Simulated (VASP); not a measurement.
# BaSi6 (Pm-3m) in VASP: single point with PBE

Aim: the single point of BaSi6 with PBE.

Program: VASP 6.6.1. These are calculated values, not measurements. Logs are shortened: lines on timing, memory, paths and dates and some standing lists are left out, and cuts for length are marked.

## Step 1: The cell of the first run

The structure is cubic, space group Pm-3m (No. 221). The conventional cell has a = 5.116 Å, b = 5.116 Å, c = 5.116 Å, α = 90.00°, β = 90.00°, γ = 90.00°. Within 4.9 Å of Ba (site symmetry m-3m) lie 24 Si at 3.77 Å. Within 2.8 Å of Si (site symmetry 4mm) lie 5 Si at 2.12 Å.

## Step 2: Single point, PBE

POSCAR reads:

```
BaSi6
1.0
    5.1155070000      0.0000000000      0.0000000000
    0.0000000000      5.1155070000      0.0000000000
    0.0000000000      0.0000000000      5.1155070000
Ba Si
1 6
Direct
    0.0000000000      0.0000000000      0.0000000000
    0.2070000000      0.5000000000      0.5000000000
    0.5000000000      0.2070000000      0.5000000000
    0.7930000000      0.5000000000      0.5000000000
    0.5000000000      0.7930000000      0.5000000000
    0.5000000000      0.5000000000      0.2070000000
    0.5000000000      0.5000000000      0.7930000000
```

INCAR.step1 reads:

```
SYSTEM = BaSi6
ALGO     = Normal         ! electronic algorithm
EDIFF    = 1E-6           ! SCF threshold, eV
ENCUT    = 400            ! plane-wave cutoff, eV
GGA      = PE             ! functional
GGA_COMPAT= .FALSE.      
ISIF     = 2              ! what is computed and relaxed
ISMEAR   = -1             ! smearing method
LASPH    = .TRUE.         ! aspherical terms in the spheres
LCHARG   = .TRUE.         ! write CHGCAR
LORBIT   = 11             ! projections on sites
LREAL    = .FALSE.        ! projectors in reciprocal space
LWAVE    = .FALSE.        ! write WAVECAR
NBANDS   = 26             ! bands
NEDOS    = 2001           ! points of the DOS
NELM     = 120            ! most SCF steps
PREC     = Accurate       ! precision mode
SIGMA    = 0.1            ! smearing width, eV
```

KPOINTS.step1 reads:

```
k-points
0
G
  7 7 7
  0 0 0
```

INCAR.step2 reads:

```
SYSTEM = BaSi6
ALGO     = Normal         ! electronic algorithm
EDIFF    = 1E-6           ! SCF threshold, eV
ENCUT    = 400            ! plane-wave cutoff, eV
GGA      = PE             ! functional
GGA_COMPAT= .FALSE.      
ICHARG   = 11             ! starting density
ISIF     = 2              ! what is computed and relaxed
ISMEAR   = -5             ! smearing method
LASPH    = .TRUE.         ! aspherical terms in the spheres
LCHARG   = .FALSE.        ! write CHGCAR
LORBIT   = 10             ! projections on sites
LREAL    = .FALSE.        ! projectors in reciprocal space
LWAVE    = .FALSE.        ! write WAVECAR
NEDOS    = 1001           ! points of the DOS
NELM     = 120            ! most SCF steps
PREC     = Accurate       ! precision mode
SIGMA    = 0.1            ! smearing width, eV
```

KPOINTS.step2 reads:

```
k-points
0
G
  11 11 11
  0 0 0
```

Potentials or basis: VASP PAW PBE potentials, release 64 (Ba_sv, Si).

Started as:

```
$ cat potpaw_PBE.64/Ba_sv/POTCAR potpaw_PBE.64/Si/POTCAR > POTCAR
$ cp INCAR.step1 INCAR
$ cp KPOINTS.step1 KPOINTS
$ mpirun -np 1 vasp_std > vasp.out
$ cp INCAR.step2 INCAR
$ cp KPOINTS.step2 KPOINTS
$ mpirun -np 1 vasp_std > vasp.out
```

OUTCAR:

```text
SYSTEM = BaSi6
   EDIFF = 1E-6
   ENCUT = 400
   GGA = PE
   ICHARG = 11
   ISIF = 2
   ISMEAR = -5
   LASPH = .TRUE.
   LORBIT = 10
   LREAL = .FALSE.
   NELM = 120
   PREC = Accurate

 ion  position               nearest neighbor table
   1  0.000  0.000  0.000-   2 3.77   3 3.77   4 3.77   5 3.77   2 3.77   3 3.77   4 3.77   5 3.77
                             2 3.77   4 3.77   2 3.77   4 3.77   3 3.77   5 3.77   3 3.77   5 3.77
   2  0.207  0.500  0.500-   4 2.12   3 2.12   5 2.12   6 2.12   7 2.12   4 3.00   1 3.77   1 3.77
                             1 3.77   1 3.77
   3  0.500  0.207  0.500-   5 2.12   4 2.12   2 2.12   6 2.12   7 2.12   5 3.00   1 3.77   1 3.77
                             1 3.77   1 3.77
   4  0.793  0.500  0.500-   2 2.12   3 2.12   5 2.12   6 2.12   7 2.12   2 3.00   1 3.77   1 3.77
                             1 3.77   1 3.77
   5  0.500  0.793  0.500-   3 2.12   2 2.12   4 2.12   6 2.12   7 2.12   3 3.00   1 3.77   1 3.77
                             1 3.77   1 3.77
   6  0.500  0.500  0.207-   7 2.12   3 2.12   4 2.12   5 2.12   2 2.12   7 3.00   1 3.77   1 3.77
                             1 3.77   1 3.77
   7  0.500  0.500  0.793-   6 2.12   3 2.12   4 2.12   5 2.12   2 2.12   6 3.00   1 3.77   1 3.77
                             1 3.77   1 3.77

  LATTYP: Found a simple cubic cell.
 ALAT       =     5.1155070000

  Lattice vectors:

 A1 = (   5.1155070000,   0.0000000000,   0.0000000000)
 A2 = (   0.0000000000,   5.1155070000,   0.0000000000)
 A3 = (   0.0000000000,   0.0000000000,   5.1155070000)

Analysis of symmetry for initial positions (statically):
=====================================================================
 Subroutine PRICEL returns:
 Original cell was already a primitive cell.

 Routine SETGRP: Setting up the symmetry group for a
 simple cubic supercell.

 Subroutine GETGRP returns: Found 48 space group operations
 (whereof 48 operations were pure point group operations)
 out of a pool of 48 trial point group operations.

The static configuration has the point symmetry O_h .

Analysis of symmetry for dynamics (positions and initial velocities):
=====================================================================
 Subroutine PRICEL returns:
 Original cell was already a primitive cell.

 Routine SETGRP: Setting up the symmetry group for a
 simple cubic supercell.

 Subroutine GETGRP returns: Found 48 space group operations
 (whereof 48 operations were pure point group operations)
 out of a pool of 48 trial point group operations.

The dynamic configuration has the point symmetry O_h .

 Subroutine INISYM returns: Found 48 space group operations
 (whereof 48 operations are pure point group operations),
[... 128 lines left out ...]
     AMIX_MAG =   1.60;   BMIX_MAG =  1.00
  volume/ion in A,a.u.               =      19.12       129.05
  Fermi-wavevector in a.u.,A,eV,Ry     =   1.036762  1.959196 14.624572  1.074876
  Thomas-Fermi vector in A             =   2.171168
   LORBIT       =     10    0 simple, 1 ext, 2 COOP (PROOUT), +10 PAW based schemes
   GGA     = PE    functional components
   LHFCALC =     F    Hartree Fock is set to
   AEXX    =    0.0000 exact exchange contribution
   IVDW    =     0    specifies the selected vdW correction
   LEPSILON=     F    determine dielectric tensor
   LRPA    =     F    only Hartree local field effects (RPA)
 non-spin polarized calculation
 Fermi weights with tetrahedron method with Bloechl corrections
  energy-cutoff  :      400.00
  volume of cell :      133.86
 maximum number of plane-waves:      2469
 NGX is ok and might be reduce to    36

 number of electron      34.0000001 magnetization

 Free energy of the ion-electron system (eV)
  ---------------------------------------------------
  ext. energy  EPLUGINS =         0.00000000
  ---------------------------------------------------
  free energy    TOTEN  =       -24.87637962 eV

  energy without entropy =      -24.87637962  energy(sigma->0) =      -24.87637962

 E-fermi :   7.4859     XC(G=0):  -9.8670

 val. band max:        7.4698865394   @ k =   0.2727   0.1818   0.0909
 cond. band min:       7.4703435693   @ k =   0.3636   0.1818   0.1818
 fundamental gap:      0.0004570299
 Fermi energy:         7.4859187312

 k-point     1 :       0.0000    0.0000    0.0000
  band No.  band energies     occupation
      1     -21.1866      2.00000
      2      -9.1311      2.00000
      3      -6.4105      2.00000
      4      -6.4105      2.00000
      5      -6.4105      2.00000
      6      -2.1480      2.00000
[... 565 lines left out ...]
     20       8.5335      0.00000
     21       8.7078      0.00000

 [... further k-points ...]

------------------------ aborting loop because EDIFF is reached ----------------------------------------

  FORCE on cell =-STRESS in cart. coord.  units (eV):
  Direction    XX          YY          ZZ          XY          YZ          ZX
  --------------------------------------------------------------------------------------
  -------------------------------------------------------------------------------------
  Total       32.2047676     32.2047676     32.2047676      0.0000000      0.0000000     -0.0000000
  in kB      385.4470280    385.4470280    385.4470280      0.0000000      0.0000000     -0.0000000
  external PRESSURE =     385.4470280 kB  Pullay stress =       0.0000000 kB

 VOLUME and BASIS-vectors are now :
 -----------------------------------------------------------------------------
  energy-cutoff  :      400.00
  volume of cell :      133.86
      direct lattice vectors                 reciprocal lattice vectors
     5.115507000  0.000000000  0.000000000     0.195484045  0.000000000  0.000000000
     0.000000000  5.115507000  0.000000000     0.000000000  0.195484045  0.000000000
     0.000000000  0.000000000  5.115507000     0.000000000  0.000000000  0.195484045

 POSITION                                       TOTAL-FORCE (eV/Angst)
 -----------------------------------------------------------------------------------
      0.00000      0.00000      0.00000         0.000000     -0.000000     -0.000000
      1.05891      2.55775      2.55775        -6.681822     -0.000000     -0.000000
      2.55775      1.05891      2.55775        -0.000000     -6.681822     -0.000000
      4.05660      2.55775      2.55775         6.681822     -0.000000     -0.000000
      2.55775      4.05660      2.55775         0.000000      6.681822     -0.000000
      2.55775      2.55775      1.05891        -0.000000     -0.000000     -6.681822
      2.55775      2.55775      4.05660        -0.000000     -0.000000      6.681822
 -----------------------------------------------------------------------------------
    total drift:                                0.000000      0.000000      0.000000

  FREE ENERGIE OF THE ION-ELECTRON SYSTEM (eV)
  ---------------------------------------------------
  free  energy   TOTEN  =       -24.8763796175 eV

  energy  without entropy=      -24.8763796175  energy(sigma->0) =      -24.87637962

 total charge

# of ion       s       p       d       tot
------------------------------------------
    1        2.004   5.573   0.295   7.872
    2        0.782   1.129   0.000   1.912
    3        0.782   1.129   0.000   1.912
    4        0.782   1.129   0.000   1.912
    5        0.782   1.129   0.000   1.912
    6        0.782   1.129   0.000   1.912
    7        0.782   1.129   0.000   1.912
--------------------------------------------------
tot          6.699  12.348   0.295  19.341
```

OUTCAR.step1:

```text
SYSTEM = BaSi6
   EDIFF = 1E-6
   ENCUT = 400
   GGA = PE
   ISIF = 2
   ISMEAR = -1
   LASPH = .TRUE.
   LORBIT = 11
[... 827 lines left out ...]
  ---------------------------------------------------
  free  energy   TOTEN  =       -24.9613201821 eV

  energy  without entropy=      -24.8634391009  energy(sigma->0) =      -24.91237964

 total charge

# of ion       s       p       d       tot
------------------------------------------
    1        2.006   5.574   0.295   7.875
    2        0.784   1.127   0.000   1.911
    3        0.784   1.127   0.000   1.911
    4        0.784   1.127   0.000   1.911
    5        0.784   1.127   0.000   1.911
    6        0.784   1.127   0.000   1.911
    7        0.784   1.127   0.000   1.911
--------------------------------------------------
tot          6.709  12.339   0.295  19.343
```

OSZICAR.step1:

```text
N       E                     dE             d eps       ncg     rms          rms(c)
DAV:   1     0.119024919301E+03    0.11902E+03   -0.12205E+04  1040   0.913E+02
DAV:   2    -0.207074407818E+02   -0.13973E+03   -0.13352E+03  1316   0.175E+02
DAV:   3    -0.281870559323E+02   -0.74796E+01   -0.73041E+01  1528   0.389E+01
DAV:   4    -0.283234665981E+02   -0.13641E+00   -0.13614E+00  1368   0.550E+00
DAV:   5    -0.283270050357E+02   -0.35384E-02   -0.35376E-02  1526   0.732E-01    0.155E+01
DAV:   6    -0.251333615728E+02    0.31936E+01   -0.64284E+00  1316   0.122E+01    0.869E+00
DAV:   7    -0.249863107757E+02    0.14705E+00   -0.24972E+00  1446   0.602E+00    0.348E+00
DAV:   8    -0.249683271098E+02    0.17984E-01   -0.40239E-01  1270   0.286E+00    0.113E+00
DAV:   9    -0.249622649690E+02    0.60621E-02   -0.66400E-02  1330   0.129E+00    0.234E-01
DAV:  10    -0.249613061734E+02    0.95880E-03   -0.77593E-03  1384   0.426E-01    0.178E-01
DAV:  11    -0.249613566926E+02   -0.50519E-04   -0.10739E-03  1440   0.136E-01    0.902E-02
DAV:  12    -0.249613163497E+02    0.40343E-04   -0.28418E-04  1400   0.735E-02    0.402E-02
DAV:  13    -0.249613202819E+02   -0.39322E-05   -0.22283E-05  1324   0.243E-02    0.104E-02
DAV:  14    -0.249613201821E+02    0.99870E-07   -0.56207E-06  1334   0.111E-02
   1 F= -.24961320E+02 E0= -.24912380E+02  d E =-.978811E-01
```

Wall time 2 min (1 thread of Intel Xeon 8481C, shared host); peak memory 0.25 GiB.

What came out:

```yaml
Valence_electrons_inside_the_program's_atomic_spheres: Ba 7.87; Si 1.91
```

Caveat: spin-orbit coupling is left out, which moves the levels of the heavy elements.
